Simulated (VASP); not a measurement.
# A slab model of Al(100), strained, part 2 of 3

Wanted: how Al(100), strained relaxes, and what it costs to take an electron out.

VASP 6.6.1; PBE; plane waves and PAW (Al).

So far. Step 2 (Surface relaxation): The run ended after 3 ionic steps, 0.002 eV below its first step, once the forces on the free atoms met EDIFFG = -0.03.

## (3) Potential and states of the slab

A static run writes the electrostatic potential without exchange and correlation (LVHAR), which is flat in the vacuum and gives the level to count from. The dipole correction cancels the field that unlike faces would set up across the vacuum.

INCAR

```
SYSTEM = Al
PREC = Normal
ENCUT = 300
EDIFF = 1E-06
NELM = 120
ISMEAR = -1
SIGMA = 0.1
LREAL = .FALSE.
ALGO = Fast
GGA = PE
NBANDS = 32
LORBIT = 11
LWAVE = .FALSE.
LCHARG = .TRUE.
IDIPOL = 3
LDIPOL = .TRUE.
DIPOL = 0.5 0.5 0.5
LVHAR = .TRUE.
LVACPOTAV = .TRUE.
LELF = .TRUE.
NEDOS = 1500
```

POSCAR

```
Al
1.0
    3.9880822500      0.0000000000      0.0000000000
    0.0000000000      3.9880822500      0.0000000000
    0.0000000000      0.0000000000     24.1503384518
Al
8
Direct
    0.0000000000      0.5000000000      0.3723817236
    0.5000000000      0.0000000000      0.3723817236
    0.0000000000      0.0000000000      0.4578931470
    0.5000000000      0.5000000000      0.4578931470
    0.0000000000      0.5000000000      0.5421068530
    0.5000000000      0.0000000000      0.5421068530
    0.0000000000      0.0000000000      0.6276182764
    0.5000000000      0.5000000000      0.6276182764
```

KPOINTS

```
Automatic mesh
0
Gamma
8 8 1
0 0 0
```

KPOINTS_OPT

```
Line mode
14
Line-mode
Reciprocal
  0.50000000   0.50000000   0.00000000 M
  0.00000000   0.00000000   0.00000000 GAMMA

  0.00000000   0.00000000   0.00000000 GAMMA
  0.00000000   0.50000000   0.00000000 X

  0.00000000   0.50000000   0.00000000 X
  0.50000000   0.50000000   0.00000000 M
```

PAW data sets: Al (PBE family, release 64).

Started as:

```sh
mpirun -np 4 vasp_std
```

Log:

```text
[banner, memory and clock lines left out]
running    4 mpi-ranks, on    1 nodes
 distrk:  each k-point on    4 cores,    1 groups
 distr:  one band on    1 cores,    4 groups

 POSCAR found type information on POSCAR Al
 POSCAR found :  1 types and       8 ions
 LDA part: xc-table for (Slater+PW92), standard interpolation
 POSCAR, INCAR and KPOINTS ok, starting setup
 FFT: planning ... GRIDC
 FFT: planning ... GRID_SOFT
 FFT: planning ... GRID
 WAVECAR not read
 entering main loop
       N       E                     dE             d eps       ncg     rms          rms(c)
DAV:   1     0.360318060270E+02    0.36032E+02   -0.52861E+03   960   0.345E+02
DAV:   2    -0.265504865648E+02   -0.62582E+02   -0.59513E+02  1288   0.817E+01
DAV:   3    -0.293108964899E+02   -0.27604E+01   -0.27039E+01  1216   0.159E+01
DAV:   4    -0.294320031641E+02   -0.12111E+00   -0.12106E+00  1496   0.388E+00
DAV:   5    -0.294344407989E+02   -0.24376E-02   -0.24375E-02  1416   0.482E-01    0.419E+00
RMM:   6    -0.283555129771E+02    0.10789E+01   -0.15059E-01  1071   0.744E-01    0.228E+00
RMM:   7    -0.282195251497E+02    0.13599E+00   -0.10922E-01  1127   0.694E-01    0.114E+00
RMM:   8    -0.281687726052E+02    0.50753E-01   -0.57915E-02  1206   0.576E-01    0.308E-01
RMM:   9    -0.281642811442E+02    0.44915E-02   -0.71842E-03  1216   0.274E-01    0.117E-01
RMM:  10    -0.281623027788E+02    0.19784E-02   -0.28825E-03  1255   0.166E-01    0.744E-02
RMM:  11    -0.281628452033E+02   -0.54242E-03   -0.13988E-03  1277   0.110E-01    0.304E-02
RMM:  12    -0.281641566165E+02   -0.13114E-02   -0.50716E-04  1274   0.672E-02    0.152E-02
RMM:  13    -0.281646030981E+02   -0.44648E-03   -0.13752E-04  1351   0.381E-02    0.274E-02
RMM:  14    -0.281648106327E+02   -0.20753E-03   -0.34812E-05  1278   0.189E-02    0.196E-02
RMM:  15    -0.281650002508E+02   -0.18962E-03   -0.19049E-05  1262   0.125E-02    0.118E-02
RMM:  16    -0.281650928193E+02   -0.92569E-04   -0.79462E-06  1251   0.807E-03    0.533E-03
RMM:  17    -0.281650887764E+02    0.40429E-05   -0.29509E-06  1112   0.495E-03    0.311E-03
RMM:  18    -0.281651123975E+02   -0.23621E-04   -0.14529E-06  1040   0.333E-03    0.973E-04
RMM:  19    -0.281651354069E+02   -0.23009E-04   -0.14346E-06  1046   0.272E-03    0.146E-03
RMM:  20    -0.281651443322E+02   -0.89254E-05   -0.49963E-07  1021   0.184E-03    0.499E-04
RMM:  21    -0.281651465768E+02   -0.22445E-05   -0.10652E-07   876   0.130E-03    0.243E-04
RMM:  22    -0.281651467842E+02   -0.20743E-06   -0.37404E-08   709   0.967E-04
|                                                                             |
|           W    W    AA    RRRRR   N    N  II  N    N   GGGG   !!!           |
|           W    W   A  A   R    R  NN   N  II  NN   N  G    G  !!!           |
|           W    W  A    A  R    R  N N  N  II  N N  N  G       !!!           |
|           W WW W  AAAAAA  RRRRR   N  N N  II  N  N N  G  GGG   !            |
|           WW  WW  A    A  R   R   N   NN  II  N   NN  G    G                |
|           W    W  A    A  R    R  N    N  II  N    N   GGGG   !!!           |
|                                                                             |
|     Did not find any points to average over, which means that no vacuum     |
|     field-free region was found. Please increase the size of  your cell     |
|     in the dimension of the dipole correction to obtain accurate            |
|     workfunction values.                                                    |
|                                                                             |

   1 F= -.28165147E+02 E0= -.28111298E+02  d E =-.107697E+00
 Start KPOINTS_OPT (optional k-point list driver)
k-point batch [1-15\42]
       N       E                     dE             ncg
DAV:   1    -0.527068001695E+03   -0.51016E+04      960
DAV:   2    -0.141325852024E+04   -0.88619E+03     1256
DAV:   3    -0.145302788156E+04   -0.39769E+02     1224
DAV:   4    -0.145434516393E+04   -0.13173E+01     1392
DAV:   5    -0.145438319258E+04   -0.38029E-01     1352
DAV:   6    -0.145438536510E+04   -0.21725E-02     1504
DAV:   7    -0.145438542021E+04   -0.55116E-04     1328
DAV:   8    -0.145438542312E+04   -0.29034E-05     1008
DAV:   9    -0.145438542327E+04   -0.15541E-06      800
[...]
k-point batch [31-42\42]
       N       E                     dE             ncg
DAV:   1     0.785750638323E+03   -0.71428E+04      768
DAV:   2     0.116024176154E+03   -0.66973E+03     1032
DAV:   3     0.891010275979E+02   -0.26923E+02     1024
DAV:   4     0.880190676862E+02   -0.10820E+01     1144
DAV:   5     0.879955878323E+02   -0.23480E-01     1088
DAV:   6     0.879939798963E+02   -0.16079E-02     1224
DAV:   7     0.879939461573E+02   -0.33739E-04     1072
DAV:   8     0.879939442611E+02   -0.18962E-05      824
DAV:   9     0.879939441530E+02   -0.10808E-06      608
```

Wall time 23 s (4 MPI ranks of Intel Xeon 6975P-C (Granite Rapids), shared host); peak memory 0.55 GiB.

Parts of OUTCAR (step 3):

```text
 Found     15 irreducible k-points:

   k-points           NKPTS =     15   k-points in BZ     NKDIM =     15   number of bands    NBANDS=     32

   NELECT =      24.0000    total number of electrons

 E-fermi :  -0.0283

 k-point     1 :       0.0000    0.0000    0.0000
  band No.  band energies     occupation
    ...
      7      -2.1622      2.00000
      8      -1.0775      1.99994
      9      -1.0775      1.99994
     10      -0.9208      1.99973
     11      -0.9208      1.99973
     12       0.5001      0.01010
     13       0.5001      0.01010
     14       0.8397      0.00034
     15       0.8397      0.00034
     16       1.2473      0.00001
    ...

 k-point     2 :       0.1250    0.0000    0.0000
  band No.  band energies     occupation
    ...
      7      -2.2146      2.00000
      8      -2.0270      2.00000
      9      -0.9446      1.99979
     10      -0.7539      1.99859
     11      -0.5407      1.98817
     12       0.5327      0.00729
     13       0.9302      0.00014
     14       0.9723      0.00009
     15       1.3803      0.00000
     16       1.9982      0.00000
    ...

  Total       -1.6089721     -1.6089721      0.1331203      0.0000000      0.0000000      0.0000000
  in kB       -6.7113157     -6.7113157      0.5552691      0.0000000      0.0000000      0.0000000
  external PRESSURE =      -4.2891208 kB  Pullay stress =       0.0000000 kB

 POSITION                                       TOTAL-FORCE (eV/Angst)
 -----------------------------------------------------------------------------------
      0.00000      1.99404      8.99314         0.000000     -0.000000     -0.016330
      1.99404      0.00000      8.99314        -0.000000     -0.000000     -0.016330
      0.00000      0.00000     11.05827         0.000000      0.000000     -0.010612
      1.99404      1.99404     11.05827        -0.000000      0.000000     -0.010612
      0.00000      1.99404     13.09206         0.000000      0.000000      0.010612
      1.99404      0.00000     13.09206        -0.000000     -0.000000      0.010612
      0.00000      0.00000     15.15719         0.000000      0.000000      0.016330
      1.99404      1.99404     15.15719         0.000000      0.000000      0.016330
 -----------------------------------------------------------------------------------
    total drift:                               -0.000000     -0.000000      0.000000

  FREE ENERGIE OF THE ION-ELECTRON SYSTEM (eV)
  ---------------------------------------------------
  free  energy   TOTEN  =       -28.1651467842 eV

  energy  without entropy=      -28.0574496294  energy(sigma->0) =      -28.11129821

 vacuum level on the upper side and lower side of the slab         4.240         4.240

[... 9 parts as in an earlier step ...]

[... 6 further parts left out ...]
```

This step gave:

| Property | Result |
| --- | --- |
| electronic cycles | 22 |
| Fermi energy | -0.0283 eV |
| DOS at the Fermi level | 3.270 states/eV/cell |
| vacuum levels | 4.24, 4.24 eV |
| work functions of the upper and lower face | 4.268, 4.268 eV |

The electronic bands at the labelled points (eV, zero at the Fermi level; # counts the bands kept):

```csv
point,#8,#9,#10,#11,#12,#13,#14,#15
M,-4.77,-2.77,-2.77,-2.77,-2.77,-0.02,-0.02,-0.02
0.46 of the way,-3.16,-1.84,-1.84,-1.10,-0.89,0.22,0.89,0.89
Γ,-1.05,-1.05,-0.89,-0.89,0.53,0.53,0.87,0.87
0.54 of the way,-1.70,-1.51,-0.43,-0.28,0.33,1.13,1.48,1.87
X,-2.22,-0.19,-0.19,0.02,0.02,1.08,1.08,1.35
0.46 of the way,-3.09,-1.77,-1.77,-1.75,-1.75,0.24,0.24,0.47
M,-4.77,-2.77,-2.77,-2.77,-2.77,-0.02,-0.02,-0.02
```

The density of states has structure finer than the step of the table below, so its rows give means over 0.5 eV, whole bins alone (the curve runs from -11.7 to 7.91 eV). Peaks (eV: height): total -2.10: 4.68, -0.39: 4.52, 1.01: 5.44, 2.40: 5.45, 4.73: 6.39, 5.66: 7.31, 6.75: 6.93; Al s -6.98: 0.577, -5.74: 0.520, -4.35: 0.424, -3.65: 0.643, -2.10: 0.502, -0.86: 0.422, 1.01: 0.427; Al p -2.10: 0.668, -0.39: 0.710, 1.01: 0.860, 2.40: 0.833, 4.26: 0.897, 5.66: 0.972, 6.75: 1.02.

Means over bins of 0.077 eV. Density of states against energy, zero at the Fermi level; means over each step; values in states/eV/cell:

```csv
energy (eV),total,Al s,Al p
-11.0,0.0587,0.0156,3.9e-4
-10.5,0.514,0.134,0.00628
-10.0,0.710,0.180,0.0144
-9.5,0.849,0.205,0.0264
-9.0,1.26,0.298,0.0452
-8.5,1.32,0.299,0.0597
-8.0,1.63,0.355,0.0880
-7.5,1.05,0.221,0.0642
-7.0,2.42,0.488,0.167
-6.5,1.92,0.379,0.140
-6.0,1.96,0.361,0.165
-5.5,2.35,0.410,0.219
-5.0,2.14,0.357,0.214
-4.5,2.25,0.377,0.219
-4.0,2.55,0.399,0.265
-3.5,3.60,0.518,0.418
-3.0,2.29,0.333,0.259
-2.5,2.86,0.324,0.401
-2.0,4.19,0.453,0.600
-1.5,2.95,0.297,0.434
-1.0,3.60,0.322,0.543
-0.5,3.84,0.322,0.590
0.0,3.29,0.242,0.530
0.5,3.06,0.292,0.439
1.0,4.78,0.374,0.750
1.5,3.49,0.277,0.487
2.0,3.49,0.274,0.474
2.5,5.09,0.372,0.764
3.0,4.04,0.320,0.567
3.5,4.64,0.296,0.660
4.0,5.67,0.371,0.817
4.5,6.15,0.317,0.809
5.0,5.57,0.249,0.596
5.5,6.30,0.316,0.838
6.0,6.01,0.257,0.745
6.5,5.70,0.206,0.821
7.0,6.10,0.221,0.858
7.5,3.74,0.158,0.635
```

The planar average of the electrostatic potential oscillates, so the rows of the table below give means over windows of 1 Å about each position, cut where the curve ends. Its maxima inside the range that stand out by 2 % of the span (Å: eV): 10.1: -1.81, 12.1: -1.96, 14.1: -1.81. Its minima: 8.9: -15.5, 11.1: -15.8, 13.1: -15.8, 15.2: -15.5.

Zero at the Fermi level. The planar average of the electrostatic potential by height; means over each step:

height (Å), planar average of the electrostatic potential (eV) and a bar from the least value:
```
        0        4.3 ##############################
        1        4.3 ##############################
        2        4.3 ##############################
        3        4.3 ##############################
        4        4.3 ##############################
        5        4.3 ##############################
        6        4.2 ##############################
        7        3.8 #############################
        8       -0.4 ######################
        9      -12.5 
       10       -3.4 ################
       11      -12.6 
       12       -3.8 ################
       13      -12.4 
       14       -3.8 ################
       15      -11.9 #
       16       -2.2 ##################
       17        3.6 #############################
       18        4.2 ##############################
       19        4.3 ##############################
       20        4.3 ##############################
       21        4.3 ##############################
       22        4.3 ##############################
       23        4.3 ##############################
       24        4.3 ##############################
```

Density of states in the PAW spheres, an atom over height of the layer and energy from the Fermi level.

Values in states/eV, 22 rows by 4 columns, each cell a mean:
```
0.095 0.072 0.072 0.095
0.114 0.076 0.076 0.114
0.124 0.113 0.113 0.124
0.122 0.108 0.108 0.122
0.098 0.075 0.075 0.098
0.109 0.089 0.089 0.109
0.141 0.121 0.121 0.141
0.118 0.104 0.104 0.118
0.075 0.062 0.062 0.075
0.084 0.084 0.084 0.084
0.115 0.119 0.119 0.115
0.098 0.088 0.088 0.098
0.081 0.073 0.073 0.081
0.076 0.069 0.069 0.076
0.066 0.073 0.073 0.066
0.075 0.077 0.077 0.075
0.085 0.077 0.077 0.085
0.049 0.046 0.046 0.049
0.078 0.072 0.072 0.078
0.075 0.093 0.093 0.075
0.036 0.037 0.037 0.036
0.042 0.055 0.055 0.042
```
Columns: height of the layer (Å) from 9 to 15.2; rows upwards: energy from the Fermi level (eV) from -7.9 to 0.5.

ELF in the ca plane at fractional y = 0.000, with atoms of Al within 0.2 Å of it. It is the smooth field of the valence electrons, not physical close to the nuclei.

Ten even steps from '0' (0.00) to '9' (0.79), each cell a mean:
```
00000000012333346520256433455213799631000000
00000000124666566754577655667657997521000000
00000001257987677766677765776677875310000000
00000001479974356544467522565444432100000000
00000002589950025432356300255322221000000000
00000002579962135533456411365433322100000000
00000001368986567655567644676566654210000000
00000000236777667765677666677668986420000000
00000000113444456642366544566435898631000000
00000000011222345410146432354102799731000000
```
Columns run along c (16.0 Å, from fractional 0.17 to 0.83 of the cell), rows up along a (4.0 Å). Atoms in or near the plane, at fractional coordinates: Al at (0.37, 0.50), Al at (0.46, 0.00), Al at (0.54, 0.50), Al at (0.63, 0.00).

Electrostatic potential energy in the ca plane at fractional y = 0.000, with atoms of Al within 0.2 Å of it. With pseudopotentials it is smooth inside the atoms' cores, unlike the true potential.

Ten even steps from '0' (-74 eV) to '9' (4 eV), each cell a mean:
```
99999999999999999730158999998400489999999999
99999999999999999875689999998766789999999999
99999999999988889998899887899988999999999999
99999999999862258999998732489999999999999999
99999999999830027999998500169999999999999999
99999999999840038999998610279999999999999999
99999999999976678999999865789999999999999999
99999999999998899988889988999888899999999999
99999999999999999852378999998622689999999999
99999999999999999710048999998300279999999999
```
Columns run along c (16.0 Å, from fractional 0.17 to 0.83 of the cell; values clipped at the 3rd and 97th percentile), rows up along a (4.0 Å). Atoms in or near the plane, at fractional coordinates: Al at (0.37, 0.50), Al at (0.46, 0.00), Al at (0.54, 0.50), Al at (0.63, 0.00).

Valence density in the ca plane at fractional y = 0.000, with atoms of Al within 0.2 Å of it. It is the smooth field of the valence electrons, not physical close to the nuclei.

Values in e/Å³, 6 rows by 16 columns, each cell a mean:
```
0.00 0.00 0.00 0.02 0.09 0.15 0.17 0.14 0.18 0.15 0.18 0.12 0.10 0.01 0.00 0.00
0.00 0.00 0.00 0.04 0.15 0.19 0.19 0.19 0.20 0.19 0.19 0.16 0.06 0.01 0.00 0.00
0.00 0.00 0.00 0.05 0.12 0.11 0.16 0.14 0.16 0.09 0.16 0.10 0.04 0.01 0.00 0.00
0.00 0.00 0.00 0.05 0.14 0.14 0.16 0.15 0.18 0.13 0.17 0.11 0.04 0.01 0.00 0.00
0.00 0.00 0.00 0.03 0.13 0.18 0.20 0.19 0.20 0.18 0.20 0.17 0.08 0.01 0.00 0.00
0.00 0.00 0.00 0.02 0.08 0.13 0.15 0.10 0.17 0.14 0.16 0.08 0.10 0.01 0.00 0.00
```
Columns run along c (16.0 Å, from fractional 0.17 to 0.83 of the cell), rows up along a (4.0 Å). Atoms in or near the plane, at fractional coordinates: Al at (0.37, 0.50), Al at (0.46, 0.00), Al at (0.54, 0.50), Al at (0.63, 0.00).

The map of layer states is cut here 0.5 eV above the Fermi level, so it leaves out the states above that.

The vacuum level lies 4.27 eV above the Fermi level at the upper face; both faces agree, as the slab has next to no dipole.

The program found no field-free point at its default tolerance, but its printed level agrees with the flat part of the planar average.

On this mesh the fine structure of the density of states is sampling noise, and high empty states may be cut by the number of bands.

[end of part 2 of 3]

[Lines on the potential files, build, host, timing and source positions are cut from VASP's logs without a mark.]

[Logs are printed without paths, hosts, clocks, repeated set-up lines and the standing remarks that a program may print on its own settings, such as how far it seeks lower states.]

[Hosts, paths, dates, database ids (printed as entryN), source tags and the programs' standing remarks are cut or masked in the printed files.]

[Runs that stopped without an error message from VASP are left out.]

[In band tables of VASP the shares of atoms and orbitals are scaled to a sum of 1 inside the atoms' spheres.]
